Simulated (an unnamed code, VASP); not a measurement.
**SnSe: VASP beside the unnamed code**

Wanted: the spread between two codes on one cell, functional and k mesh. The cell is generated by rule, not measured, and may not be a known phase. The cell is taken from a series of runs on this material, whose earlier steps may have relaxed, scaled, displaced or heated it; both programs get it as it stands.

Method: plane waves, with VASP 6.6.1 beside it; PBEsol, in the unnamed code.

### Step 1. The starting structure

The structure is hexagonal, space group P6_3/mmc (No. 194). The conventional cell has a = 4.050 Å, b = 4.050 Å, c = 7.478 Å, α = 90.00°, β = 90.00°, γ = 120.00°. Nearest to Sn lie 6 Se at 2.99 Å. Se has 6 Sn at 2.99 Å nearest. Farther neighbours and most contacts between anions are not listed.

### Step 2. The unnamed code: relaxation of cell and atoms, PBEsol, pair 1

The unnamed code runs on its default PAW (the set named soft_2) files.

The relaxed volume is the usual yardstick between codes: in a stiff, nearly cubic crystal its relative difference is about their pressure difference at one cell divided by the bulk modulus.

The input, input.yaml:

```yaml
crystal:
  lattice:
    - [4.0500827199, 0.0, 0.0]
    - [-2.0250413599, 3.5074745228, 0.0]
    - [0.0, 0.0, 7.4775981915]
  atoms:
    - { symbol: Sn, position: [0.0, 0.0, 0.5] }
    - { symbol: Sn, position: [0.0, 0.0, 0.0] }
    - { symbol: Se, position: [0.3333333333, 0.6666666667, 0.75] }
    - { symbol: Se, position: [0.6666666667, 0.3333333333, 0.25] }
kpoints:
  mp_grid: { grid: [12, 12, 6] }
hamiltonian:
  xc: pbesol
scf:
  occupations: { method: methfessel_paxton, width: 0.15 }
output:
  forces: true
  stress: true
  eigenvalues: true
relax:
  adjacent_minimum: "off"
  f_tol: 0.001
  max_steps: 60
  cell: { stress_tol: 0.01 }
```

On the command line:

```console
$ dft run input.yaml --threads 4 --pin off --max-ram 7168MiB --backend cpu --events-out ev --progress --plain --runs-dir out
```

Numbers of over 12 decimals in the logs are rounded to 6 here.

The program printed:

```text
Engine: dft, aarch64-unknown-linux-gnu
Pseudopotentials: kind: paw
Pseudopotential: Sn, paw, valence charge 14, recommended cutoff 420 eV (normal), Sn.paw
Pseudopotential: Se, paw, valence charge 16, recommended cutoff 420 eV (normal), Se.paw
Functional definition: PBEsol
  exchange = pbesol_x
  correlation = pbesol_c
Crystal: 4 atoms, lattice volume = 106.223 Å³
Basis set: ecut = 420 eV, 2065 PW (Γ), exchange–correlation on 60×60×100 points (8 copies of the dense FFT grid, shifted against one another)
Bands: 36, of which v1, the nominal top of the filled ones, is band 30 counted from 1 (29 counted from 0)
Symmetry: 24 space group operations
Space group: P63/mmc (ITA 194), of the structure as read, at distance tolerance 4.7e-5 Å
k-points: 76 of 864
Non-local potential: Sn, projectors of the file, l = 0: 2, l = 1: 2, l = 2: 2, l = 3: 2
Non-local potential: Se, projectors of the file, l = 0: 2, l = 1: 2, l = 2: 3, l = 3: 1
PAW form: soft (Blöchl's): semilocal exchange-correlation on the pseudo side does not see the compensation charge
PAW frozen core: Sn, regenerated for the run's functional, and the local potential with it (the file was generated under x = pbe(κ = 0.804, μ = 0.219515), c = pbe(β = 0.066725))
PAW frozen core: Se, regenerated for the run's functional, and the local potential with it (the file was generated under x = pbe(κ = 0.804, μ = 0.219515), c = pbe(β = 0.066725))
PAW one-centre angular grid: Sn, 590 points (default); XC on 64 Gauss nodes
PAW one-centre angular grid: Se, 590 points (default); XC on 64 Gauss nodes
Initial density: superposition of atomic densities (neutral atoms: chi_scale 0, normalization atom), corrected by the library's trained network
Initial wavefunctions: pseudopotential atomic-orbital guess
Functional: x = pbesol(κ = 0.804, μ = 0.123457), c = pbesol(β = 0.046)
SCF iter   1: F=—  HF=-22749.447334 eV  |F-HF|=—  |Δ(HF+E_count)|=         —  Δρ=2.80e-3  dr2=9.74e-3  ethr=1.77e-3  ⟨swp⟩=6.8  Hψ=10920  notcnv=0
preconditioner: auto → LDOS  [metal: Δε(μ)=0.031 eV  Ē_g=16.495 eV  σ=0.150 eV  W_gap=0.17  n_scr=34 (ndim 8)  ℏωp=22.8 eV  f_vac=0.016  D(μ)=1.06/eV (n_scr^D=2)  β→1.0]
SCF iter   2: F=—  HF=-22749.443717 eV  |F-HF|=—  |Δ(HF+E_count)|=   3.62e-3  S|Δr|=    0.00e0  Δρ=1.46e-3  dr2=2.78e-3  ethr=1.62e-5  ⟨swp⟩=2.0  Hψ=5629  notcnv=0
SCF iter   3: F=—  HF=-22749.442311 eV  |F-HF|=—  |Δ(HF+E_count)|=   1.41e-3  S|Δr|=    0.00e0  Δρ=2.00e-4  dr2=3.86e-5  ethr=4.63e-6  ⟨swp⟩=2.0  Hψ=4929  notcnv=0
SCF iter   4: F=—  HF=-22749.442295 eV  |F-HF|=—  |Δ(HF+E_count)|=   1.63e-5  S|Δr|=    0.00e0  Δρ=3.35e-5  dr2=6.65e-7  ethr=6.44e-8  ⟨swp⟩=2.0  Hψ=4930  notcnv=0
SCF iter   5: F=-22749.442295 eV  HF=-22749.442295 eV  |F-HF|=1.17e-7  |Δ(HF+E_count)|=   5.12e-8  S|Δr|=    0.00e0  Δρ=1.10e-5  dr2=9.80e-8  ethr=1.67e-10  ⟨swp⟩=8.7  Hψ=13328  notcnv=0
SCF 1 converged in 5 iterations: F = -22749.442295 eV  dr2 = 9.80e-8
  greatest PAW one-centre occupation: 1.000 electrons in one spin orbital (limit 2), on the Se atom at site 3 (counted from 0), in its partial waves of l = 2
relax step   1: F+E_penalty+E_count = -22749.44229484 eV  Δ(F+E_penalty+E_count) = +0.000e0 eV  max|allowed force component| = 3.701e-17 eV/Å  Δτ_max = 0.0000 Å  P = +0.062 GPa  Ω = 106.223 Å³  (5 SCF iters, dr2 threshold 1.00e-7 eV, accepted)
[...]
relax step   2: F+E_penalty+E_count = -22749.44228156 eV  Δ(F+E_penalty+E_count) = +1.328e-5 eV  max|allowed force component| = 2.776e-17 eV/Å  Δτ_max = 0.0000 Å  P = -0.042 GPa  Ω = 106.405 Å³  energy of the carried Pulay correction = -3.050e-5 eV  (4 SCF iters, dr2 threshold 2.26e-8 eV, accepted)
[...]
relax step   3: F+E_penalty+E_count = -22749.44230527 eV  Δ(F+E_penalty+E_count) = -2.371e-5 eV  max|allowed force component| = 1.480e-16 eV/Å  Δτ_max = 0.0000 Å  P = -0.002 GPa  Ω = 106.327 Å³  energy of the carried Pulay correction = -1.765e-5 eV  (4 SCF iters, dr2 threshold 7.02e-9 eV, accepted)
[...]
relax step   4: F+E_penalty+E_count = -22749.44232438 eV  Δ(F+E_penalty+E_count) = -1.912e-5 eV  max|allowed force component| = 1.457e-16 eV/Å  Δτ_max = 0.0000 Å  P = -0.002 GPa  Ω = 106.327 Å³  stress off target by 3.53e-3 GPa  SCF on the basis re-selected at this cell (its energy is not comparable with the rows above)  (6 SCF iters)
basis re-selected at this cell: Δ(F+E_penalty+E_count) = -1.912e-5 eV, ΔP = -0.000 GPa vs the last step (what re-selecting the basis moved, of the pressure what is left beyond the Pulay correction that the steps carried, after the strain that the cell walked since its last selection, with what the two solves' SCF thresholds leave and, on support functions, any second-order correction that the steps lacked; it is no measure of the basis error at this ecutwfc). The dense FFT grid was sized anew with the basis: this SCF ran on 30×30×54 points, the steps before it on 30×30×50, so part of this shift can come from that change (see relax.cell in the input reference). [rest of the remark cut]
SCF converged after 6 iterations
Stability not checked: this state was not tested for a lower state beside it, because cold or Methfessel-Paxton smearing, or corrected tetrahedra, fill the levels in a way that the test cannot read (fill_not_monotonic; see scf.lower_state_search)
Free energy (F): -22749.442324 eV
Harris-Foulkes:  -22749.442324 eV  (|F-HF|=3.64e-12)
Internal energy: -22749.441659 eV  (E = F + TS)
E sigma→0 (E₀):  -22749.442158 eV
Entropy (-TS):   -0.000665 eV (-0.166 meV/atom)
Fermi energy:    9.568739 eV
--- Per-component energies (eV) ---
  E_band       = -941.432783
  E_kinetic    = 608.109100
  E_local      = -6585.759147  (includes V_loc(G=0)·N_el)
  E_nonlocal   = -1247.294413
  E_hartree    = 3468.504516
  E_xc         = -967.199318
  E_vxc        = -391.802848  (∫ρ·V_xc dr)
  E_paw        = -11858.371249  (= ΣΔE_a)
  E_vpaw       = -261.693269  (= ΣTr[D̂ρ^β])
  E_aug_tail   = -0.001238  (compensation charges beyond the density's cutoff)
  E_ewald      = -6170.016490
  E_core_change = 2.586580  (= ΣΔE_core)
  E_smearing   = -0.000665  (= −TS)
  E_closure    = -0.000000  (closes the sum)
  Σ components = -22749.442324   (vs F -22749.442324, Δ=0.00e0)
--- Forces (eV/Å), atoms counted from 1 ---
  atom   1  Sn     0.00000000    -0.00000000     0.00000000
  atom   2  Sn     0.00000000     0.00000000     0.00000000
  atom   3  Se     0.00000000    -0.00000000    -0.00000000
  atom   4  Se     0.00000000     0.00000000     0.00000000
  max |Σ_I F_I| component: 9.25e-18 eV/Å
--- Stress (GPa, compression-positive) ---
       -0.003533      -0.000000       0.000000
        0.000000      -0.003533       0.000000
        0.000000       0.000000       0.001880
  P = ⅓ Tr σ = -0.0017 GPa (-0.017 kbar)
--- Band table (eV; the first three rows and the last of 76) ---
  k-point 0: bands = [... 26 lower, 7.4003, 7.7394, 7.7394, 9.4440, 10.8108, 12.2960, 12.2960, 12.3207, ... 2 higher]
  k-point 1: bands = [... 26 lower, 7.4240, 7.7182, 7.7182, 9.2135, 11.0265, 12.2627, 12.2627, 12.2770, ... 2 higher]
  k-point 2: bands = [... 26 lower, 7.4884, 7.6589, 7.6589, 8.7056, 11.4939, 12.1970, 12.1970, 12.1981, ... 2 higher]
  k-point 75: bands = [... 26 lower, 6.8630, 6.8630, 7.2827, 7.2827, 9.2386, 9.2386, 13.2200, 13.2200, ... 2 higher]
--- Relaxed structure (3 steps of the walk, 3 accepted, 1 SCFs on fresh bases) ---
  F+E_penalty+E_count = -22749.44232438 eV   max|allowed force component| = 1.457e-16 eV/Å   (the final SCF, on the basis selected at the relaxed cell)
  cell:  # Å, volume = 106.3274 Å³
    - [4.050471, -2.8870361276718166e-11, 0]
    - [-2.025236, 3.507811, 0]
    - [0, 0, 7.483477]
  atoms:
    - { symbol: Sn, position: [0, 0, 0.500000] }
    - { symbol: Sn, position: [0, 0, 0] }
    - { symbol: Se, position: [0.333333, 0.666667, 0.750000] }
    - { symbol: Se, position: [0.666667, 0.333333, 0.250000] }
```

Wall time 12 s (4 threads of Arm Neoverse V2, shared host).

The column dr2 measures how far the density is from self-consistency, as an energy; F and HF (Harris–Foulkes) agree once it is small.

### Step 3. VASP: relaxation of cell and atoms, PBEsol, pair 1

The same cell, functional, mesh and smearing now go to VASP, with its own data sets.

Lines of VASP's logs that name or quote its potential files are left out.

The input, INCAR:

```
SYSTEM = SnSe
PREC = Accurate
ENCUT = 500
EDIFF = 1E-07
NELM = 120
ISMEAR = 1
SIGMA = 0.15
LREAL = .FALSE.
ALGO = Normal
GGA = PS
NBANDS = 26
LORBIT = 11
LWAVE = .FALSE.
LCHARG = .FALSE.
ISIF = 3
IBRION = 2
NSW = 80
EDIFFG = -0.005
LASPH = .TRUE.
GGA_COMPAT = .FALSE.
NELMIN = 4
KPAR = 2
```

The input, POSCAR:

```
SnSe
1.0
    4.0500830000      0.0000000000      0.0000000000
   -2.0250410000      3.5074750000      0.0000000000
    0.0000000000      0.0000000000      7.4775980000
Sn Se
2 2
Direct
    0.0000000000      0.0000000000      0.5000000000
    0.0000000000      0.0000000000      0.0000000000
    0.3333331560      0.6666664766      0.7500000669
    0.6666664545      0.3333332383      0.2500000669
```

The input, KPOINTS:

```
Automatic mesh
0
Gamma
12 12 6
0 0 0
```

Potentials, in the order of the species: Sn_d and Se (PBE family, release 64).

On the command line:

```console
$ mpirun -np 2 vasp_std
```

The program printed:

```text
[banner, memory and clock lines left out]
running    2 mpi-ranks, on    1 nodes
 distrk:  each k-point on    1 cores,    2 groups
 distr:  one band on    1 cores,    1 groups

 POSCAR found type information on POSCAR SnSe
 POSCAR found :  2 types and       4 ions
|                                                                             |
|               ----> ADVICE to this user running VASP <----                  |
|                                                                             |
|     You enforced a specific xc type in the INCAR file but a different       |
|     [... a line on the potential file left out ...]
|     I HOPE YOU KNOW WHAT YOU ARE DOING!                                     |
|                                                                             |

 LDA part: xc-table for (Slater+PW92), standard interpolation
 POSCAR, INCAR and KPOINTS ok, starting setup
 FFT: planning ... GRIDC
 FFT: planning ... GRID_SOFT
 FFT: planning ... GRID
 WAVECAR not read
 entering main loop
       N       E                     dE             d eps       ncg     rms          rms(c)
DAV:   1     0.350052839390E+03    0.35005E+03   -0.18826E+04  3984   0.190E+03
DAV:   2     0.292417234178E+02   -0.32081E+03   -0.31443E+03  4080   0.473E+02
DAV:   3    -0.159709845685E+02   -0.45213E+02   -0.43973E+02  4986   0.158E+02
DAV:   4    -0.179769264428E+02   -0.20059E+01   -0.19906E+01  4448   0.344E+01
DAV:   5    -0.180375053915E+02   -0.60579E-01   -0.60479E-01  5766   0.629E+00    0.452E+00
DAV:   6    -0.176959504447E+02    0.34155E+00   -0.82260E-01  5262   0.553E+00    0.272E+00
DAV:   7    -0.176897663953E+02    0.61840E-02   -0.18555E-01  4674   0.185E+00    0.112E+00
DAV:   8    -0.176883866794E+02    0.13797E-02   -0.21793E-02  4594   0.107E+00    0.160E-01
DAV:   9    -0.176880951194E+02    0.29156E-03   -0.28367E-03  4810   0.368E-01    0.536E-02
DAV:  10    -0.176881386892E+02   -0.43570E-04   -0.26060E-04  4524   0.982E-02    0.265E-02
DAV:  11    -0.176881477094E+02   -0.90202E-05   -0.52821E-05  5366   0.525E-02    0.710E-03
DAV:  12    -0.176881470795E+02    0.62992E-06   -0.67385E-06  4440   0.142E-02    0.319E-03
DAV:  13    -0.176881469886E+02    0.90879E-07   -0.54362E-07  3824   0.541E-03
   1 F= -.17688147E+02 E0= -.17687925E+02  d E =-.176881E+02
 curvature:   0.00 expect dE= 0.000E+00 dE for cont linesearch  0.000E+00
 trial: gam= 0.00000 g(F)=  0.197E-41 g(S)=  0.128E-03 ort = 0.000E+00 (trialstep = 0.100E+01)
 search vector abs. value=  0.128E-03
 bond charge predicted
       N       E                     dE             d eps       ncg     rms          rms(c)
DAV:   1    -0.176895367612E+02   -0.13897E-02   -0.31948E-02  4894   0.223E+00    0.206E-01
DAV:   2    -0.176884733316E+02    0.10634E-02   -0.21410E-03  4766   0.577E-01    0.904E-02
DAV:   3    -0.176882161749E+02    0.25716E-03   -0.85958E-04  5010   0.350E-01    0.175E-02
DAV:   4    -0.176882028093E+02    0.13366E-04   -0.44215E-05  4378   0.537E-02    0.621E-03
DAV:   5    -0.176882003236E+02    0.24857E-05   -0.25714E-06  5086   0.136E-02    0.287E-03
DAV:   6    -0.176881997412E+02    0.58235E-06   -0.56229E-07  4132   0.740E-03    0.887E-04
DAV:   7    -0.176881997428E+02   -0.15507E-08   -0.46297E-08  2108   0.248E-03
   2 F= -.17688200E+02 E0= -.17687978E+02  d E =-.527542E-04
 trial-energy change:   -0.000053  1 .order   -0.000048   -0.000128    0.000032
 step:   0.8265(harm=  0.8023)  dis= 0.00000  next Energy=   -17.688202 (dE=-0.555E-04)
 reached required accuracy - stopping structural energy minimisation
```

From OUTCAR (step 3):

```text
ion  position               nearest neighbor table
   1  0.000  0.000  0.500-   4 2.99   3 2.99   4 2.99   4 2.99   3 2.99   3 2.99   2 3.74   2 3.74

  LATTYP: Found a hexagonal cell.
 ALAT       =     4.0500830000
 C/A-ratio  =     1.8462826564

 Subroutine GETGRP returns: Found 24 space group operations
 (whereof 12 operations were pure point group operations)

The static configuration has the point symmetry D_3d.
 The point group associated with its full space group is D_6h.

 Found     76 irreducible k-points:

   k-points           NKPTS =     76   k-points in BZ     NKDIM =     76   number of bands    NBANDS=     26

   dimension x,y,z NGX =    30 NGY =   30 NGZ =   56
   dimension x,y,z NGXF=    60 NGYF=   60 NGZF=  112

   ENCUT  =  500.0 eV  36.75 Ry    6.06 a.u.   7.38  7.38 13.63*2*pi/ulx,y,z

   NELECT =      40.0000    total number of electrons

 k-points in reciprocal lattice and weights: Automatic mesh
   0.00000000  0.00000000  0.00000000       0.001
   0.08333333  0.00000000  0.00000000       0.007
   0.16666667  0.00000000  0.00000000       0.007
   0.25000000  0.00000000  0.00000000       0.007
   0.33333333  0.00000000  0.00000000       0.007
   0.41666667  0.00000000  0.00000000       0.007
   0.50000000  0.00000000  0.00000000       0.003
   0.08333333  0.08333333  0.00000000       0.007
   0.16666667  0.08333333  0.00000000       0.014
[...]
0.33333333  0.25000000  0.50000000       0.014
   0.33333333  0.33333333  0.50000000       0.002

 average (electrostatic) potential at core
       1-101.2388       2-101.2388       3 -52.5564       4 -52.5564

 E-fermi :   5.9786

 k-point     1 :       0.0000    0.0000    0.0000
  band No.  band energies     occupation
    ...
     16       3.8131      2.00000
     17       3.8131      2.00000
     18       4.1531      2.00000
     19       4.1531      2.00000
     20       5.8542      1.99416
     21       7.2195     -0.00000
     22       8.7020     -0.00000
     23       8.7020     -0.00000
     24       8.7252     -0.00000
     25       8.7252     -0.00000
    ...

 k-point     2 :       0.0833    0.0000    0.0000
  band No.  band energies     occupation
    ...
     15       2.8137      2.00000
     16       3.4867      2.00000
     17       3.6372      2.00000
     18       4.0140      2.00000
     19       4.1882      2.00000
     20       6.3957     -0.00060
     21       6.5417     -0.00000
     22       8.4170     -0.00000
     23       8.5490     -0.00000
     24       8.8810     -0.00000
    ...

 k-point     3 :       0.1667    0.0000    0.0000
  band No.  band energies     occupation
    ...
     16       2.9055      2.00000
     17       3.2995      2.00000
     18       4.1686      2.00000
     19       4.2529      2.00000
     20       5.3782      2.00000
     21       6.9073     -0.00000
     22       8.1476     -0.00000
     23       8.2362     -0.00000
     24       9.0710      0.00000
     25       9.3489      0.00000
    ...

  Total       -0.0186895     -0.0186895     -0.0135928     -0.0000000      0.0000000     -0.0000000
  in kB       -0.2813392     -0.2813392     -0.2046156     -0.0000000      0.0000000     -0.0000000
  external PRESSURE =      -0.2557647 kB  Pullay stress =       0.0000000 kB

  energy-cutoff  :      500.00
  volume of cell :      106.43
      direct lattice vectors                 reciprocal lattice vectors
     4.051940854  0.000000000  0.000000000     0.246795310  0.142487294  0.000000000
    -2.025969927  3.509083949 -0.000000000    -0.000000000  0.284974658 -0.000000000
    -0.000000000  0.000000000  7.485525453    -0.000000000  0.000000000  0.133591156

 POSITION                                       TOTAL-FORCE (eV/Angst)
 -----------------------------------------------------------------------------------
      2.02597      3.50908      3.74276        -0.000000      0.000000      0.000000
      2.02597      3.50908      0.00000         0.000000      0.000000      0.000000
      0.00000      2.33939      5.61414         0.000000     -0.000000      0.000000
      2.02597      1.16969      1.87138        -0.000000      0.000000      0.000000
 -----------------------------------------------------------------------------------
    total drift:                                0.000336      0.000335     -0.000293

  FREE ENERGIE OF THE ION-ELECTRON SYSTEM (eV)
  ---------------------------------------------------
  free  energy   TOTEN  =       -17.6881997428 eV

  energy  without entropy=      -17.6875355437  energy(sigma->0) =      -17.68797834

 reached required accuracy - stopping structural energy minimisation

 total charge
# of ion       s       p       d       tot
------------------------------------------
    1        1.384   0.686   9.994  12.064
    2        1.384   0.686   9.994  12.064
    3        1.484   2.278   0.026   3.788
    4        1.484   2.278   0.026   3.788
--------------------------------------------------
tot          5.736   5.927  20.041  31.703

[... 3 further parts left out ...]
```

CONTCAR:

```
SnSe
   1.00000000000000
     4.0519408540172259    0.0000000002648421    0.0000000000000000
    -2.0259699265498932    3.5090839489658179   -0.0000000000000000
    -0.0000000000000000    0.0000000000000000    7.4855254525398180
  Sn              Se
     2     2
Direct
     1.0000000000000000    1.0000000000000000    0.5000000000000000
     1.0000000000000000    1.0000000000000000    0.0000000000000000
     0.3333331560000019    0.6666664765999997    0.7500000669000002
     0.6666664545000032    0.3333332382999998    0.2500000669000002
```

The run keeps the 24 symmetry operations of its start, so it cannot find a distortion of lower symmetry.

### Step 4. Differences

Known differences besides the potentials themselves: the data sets hold 60 valence electrons in the unnamed code (on its default PAW (the set named soft_2) files) and 40 in VASP; the cutoff is 420 eV in the unnamed code and 500 eV in VASP; the unnamed code makes its cores anew for this functional, VASP keeps those of its PBE data sets; the unnamed code adds a Pulay correction to the stress that steers its cell, VASP none. Total energies have different zeros and are not compared.

The two programs side by side:

| quantity | unnamed code | VASP | difference |
| --- | --- | --- | --- |
| volume (Å³) | 106.33 | 106.43 | -0.10 % |
| edge a after relaxation, in the typed setting (Å) | 4.051 | 4.052 | -0.03 % |
| edge c after relaxation, in the typed setting (Å) | 7.484 | 7.486 | -0.03 % |

[end of part 1 of 2]

[Lines on the potential files, build, host, timing and source positions are cut from VASP's logs without a mark.]

[Logs are printed without paths, hosts, clocks, repeated set-up lines and the standing remarks that a program may print on its own settings, such as how far it seeks lower states.]

[Hosts, paths, dates, database ids (printed as entryN), source tags and the programs' standing remarks are cut or masked in the printed files.]

[VASP runs that did not converge can be left out without a line of their own.]
